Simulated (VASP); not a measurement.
All values below come from AM05 GGA, VASP's PBE PAW potentials (set 64) (plane waves; VASP). For the first row: Numerical set-up: 520 eV cut-off, 9×9×6 Γ-centred mesh, first-order Methfessel-Paxton smearing of 0.10 eV, potentials Ni Sb.

| system | energy (eV/atom) |
|---|---|
| NiSb (NiAs type) | -5.4103 |
| Ni (fcc) | -5.8957 |
| Sb (a7) | -4.2719 |

The references are the elements' solids at the same level; no temperature or zero-point terms are added.  Spin-orbit coupling is left out.

Q: What is the formation energy per atom of NiSb?

A: The references average (2×(-5.8957) + 2×(-4.2719))/4 = -5.0838 eV, so the formation energy is -5.4103 − (-5.0838) = -0.327 eV/atom.
